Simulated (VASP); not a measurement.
An input for the unnamed code (written as the equivalent of a VASP run, and not itself run):

Unnamed-code input:
```yaml
crystal:
  lattice:
    - [0.0000000, 2.5362096, 2.5869338]
    - [2.5869338, 0.0000000, 2.5869338]
    - [2.5869338, 2.5362096, 0.0000000]
  atoms:
    - { symbol: Hf, position: [0.0000000, 0.0000000, 0.0000000] }
    - { symbol: O, position: [0.2500000, 0.2500000, 0.2500000] }
    - { symbol: O, position: [0.7500000, 0.7500000, 0.7500000] }
kpoints:
  mp_grid: { grid: [8, 8, 8] }
hamiltonian:
  xc: pbe
  pseudopotentials: { kind: paw }
scf:
  occupations: { method: gaussian, width: 0.05 }
  max_iter: 100
output: { forces: true, stress: true, eigenvalues: true }
```

**Question.** Translate this input to VASP (INCAR, KPOINTS, POSCAR, choice of POTCAR).

**Answer.** Several could match; the one computed here: 
### POSCAR
```
HfO2
5.1738680
  0.0000000000   0.4901960330   0.4999999537
  0.4999999537   0.0000000000   0.4999999537
  0.4999999537   0.4901960330   0.0000000000
Hf O
1 2
Cartesian
  0.0000000000   0.0000000000   0.0000000000
  0.2499999769   0.2450980165   0.2499999769
  0.7499999306   0.7352940496   0.7499999306
```

INCAR:
```
PREC=Accurate
LREAL=.False.   # projection in real space or not
LASPH=.True.
LWAVE=.False.
GGA=PE   # PBE
ALGO=Normal
ENCUT=600   # plane-wave cut-off (eV)
LCHARG=.False.
ISIF=2   # forces and stress, cell fixed
LMAXMIX=6
ISMEAR=0   # Gaussian
NELM=100
EDIFF=1E-7
SYSTEM=HfO2
SIGMA=0.05
```

### KPOINTS
```
Automatic mesh
0
Gamma
8 8 8
0 0 0
```

POTCAR, in this order: Hf_pv O (PBE.64 set). Program: vasp_std.

The two are equivalent in intent, not identical: each code has its own PAW files, so the cut-off isn't converted (ENCUT is set for VASP's; basis.ecutwfc is left out, and the unnamed code then takes the one that its files recommend); the unnamed code stops its SCF on the density residual and VASP on the energy change (EDIFF).

The compound is HfO2 in the fluorite structure, the high-temperature cubic form, which is unstable at 0 K; the monoclinic form is the stable one. This cell was strained or had an atom moved on purpose.
